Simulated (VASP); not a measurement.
Given:

```yaml
crystal:
  lattice:
    - [0.00000, 4.09541, 4.09541]
    - [4.09541, 0.00000, 4.09541]
    - [4.09541, 4.09541, 0.00000]
  atoms:
    - { symbol: Mn, position: [0.75000, 0.75000, 0.75000] }
    - { symbol: Mn, position: [0.50000, 0.50000, 0.50000] }
    - { symbol: Al, position: [0.12500, 0.12500, 0.62500] }
    - { symbol: Al, position: [0.12500, 0.62500, 0.12500] }
    - { symbol: Al, position: [0.12500, 0.12500, 0.12500] }
    - { symbol: Al, position: [0.62500, 0.12500, 0.12500] }
    - { symbol: O, position: [0.89138, 0.89138, 0.89138] }
    - { symbol: O, position: [0.92414, 0.35862, 0.35862] }
    - { symbol: O, position: [0.89138, 0.89138, 0.32586] }
    - { symbol: O, position: [0.35862, 0.92414, 0.35862] }
    - { symbol: O, position: [0.32586, 0.89138, 0.89138] }
    - { symbol: O, position: [0.35862, 0.35862, 0.35862] }
    - { symbol: O, position: [0.89138, 0.32586, 0.89138] }
    - { symbol: O, position: [0.35862, 0.35862, 0.92414] }
```

Level of theory: r2SCAN meta-GGA, VASP's PBE PAW potentials (set 64) (plane waves; VASP 6.6.1). Numerical set-up: LREAL = Auto, 520 eV cut-off, 5×5×5 Γ-centred mesh, tetrahedra with Blöchl corrections, potentials Mn_pv Al O.

The run is spin-polarised and starts with the two Mn moments parallel (ferromagnetic). Other spin orders were not tried in this run; real MnAl2O4 orders antiferromagnetically at low temperature.

Question: What does the run give for the cell moment, energy per atom (σ→0), band gap (over mesh and band path) with the smallest direct gap where there is one?

Answer: 
| Property | Result |
|---|---|
| band gap (over mesh and band path) | 2.52 eV |
| smallest direct gap (over mesh and band path) | 2.52 eV |
| cell moment | 10.00 μB |
| energy per atom (σ→0) | -10.417 eV/atom |

Question: Give the moment on each site (PAW-sphere projection).

Answer: 
| site | moment (μB) |
|---|---|
| Mn1 | 4.46 |
| Mn2 | 4.46 |
| Al3 | 0.01 |
| Al4 | 0.01 |
| Al5 | 0.01 |
| Al6 | 0.01 |
| O7 | 0.05 |
| O8 | 0.05 |
| O9 | 0.05 |
| O10 | 0.05 |
| O11 | 0.05 |
| O12 | 0.05 |
| O13 | 0.05 |
| O14 | 0.05 |

The structure comes from a computed database's MnAl2O4 entry (Fd-3m); how it stands against other phases isn't given here. It was relaxed first.
